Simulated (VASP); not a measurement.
VASP ran on this input.

KPOINTS:
```
Automatic mesh
0
Gamma
5 5 5
0 0 0
```

**POSCAR**
```
CdF2
1
    0.0000000000     2.7489000000     2.7489000000
    2.7489000000     0.0000000000     2.7489000000
    2.7489000000     2.7489000000     0.0000000000
Cd F
1 2
Direct
  0.0000000000   0.0000000000   0.0000000000
  0.2500000000   0.2500000000   0.2500000000
  0.7500000000   0.7500000000   0.7500000000
```

INCAR:
```
SYSTEM = CdF2
PREC = Accurate
ENCUT = 520
EDIFF = 1E-6
NELM = 100
ALGO = Normal
LREAL = .FALSE.
LASPH = .TRUE.
ISMEAR = 0
SIGMA = 0.05
GGA = PE
LMAXMIX = 4
LWAVE = .FALSE.
LCHARG = .FALSE.
ISIF = 2
LSORBIT = .TRUE.
MAGMOM = 0 0 0 0 0 0 0 0 0
GGA_COMPAT = .FALSE.
```

POTCAR, in this order: Cd F (PBE.64 set). Program: vasp_std.

The resulting files:

File standard output:
```
 POSCAR found type information on POSCAR CdF
 POSCAR found :  2 types and       3 ions
 Reading from existing POTCAR

 -----------------------------------------------------------------------------
|                                                                             |
|     EEEEEEE  RRRRRR   RRRRRR   OOOOOOO  RRRRRR      ###     ###     ###     |
|     E        R     R  R     R  O     O  R     R     ###     ###     ###     |
|     E        R     R  R     R  O     O  R     R     ###     ###     ###     |
|     EEEEE    RRRRRR   RRRRRR   O     O  RRRRRR       #       #       #      |
|     E        R   R    R   R    O     O  R   R                               |
|     E        R    R   R    R   O     O  R    R      ###     ###     ###     |
|     EEEEEEE  R     R  R     R  OOOOOOO  R     R     ###     ###     ###     |
|                                                                             |
|     ERROR: Noncollinear calculations require that VASP is compiled          |
|     without the flag -DNGXhalf and-DNGZhalf.                                |
|     You probably tried to run a noncollinear calculation                    |
|     (LNONCOLLINEAR=T) with the executable vasp_std. Use vasp_ncl            |
|     instead!                                                                |
|                                                                             |
|       ---->  I REFUSE TO CONTINUE WITH THIS SICK JOB ... BYE!!! <----       |
|                                                                             |
 -----------------------------------------------------------------------------
```

Problem. Read the log: what went wrong, and how is it fixed?

Solution. The cause: LSORBIT needs the non-collinear program vasp_ncl. VASP stops with an error: ERROR: Noncollinear calculations require that VASP is compiled without the flag -DNGXhalf and-DNGZhalf. You probably tried to run a noncollinear calculation (LNONCOLLINEAR=T) with the executable vasp_std. Use vasp_ncl instead! ----> I REFUSE TO CONTINUE WITH THIS SICK JOB ... BYE!!! <---- To mend it, run vasp_ncl.

The mended run (PBE GGA with spin-orbit coupling, plane waves, VASP's PBE PAW potentials (set 64)) converges, and its OSZICAR ends with
```
   1 F= -.10929178E+02 E0= -.10929178E+02  d E =-.699867E-15  mag=    -0.0000     0.0000     0.0000
```

The compound is CdF2 in the fluorite structure. The cell was not relaxed at this level.
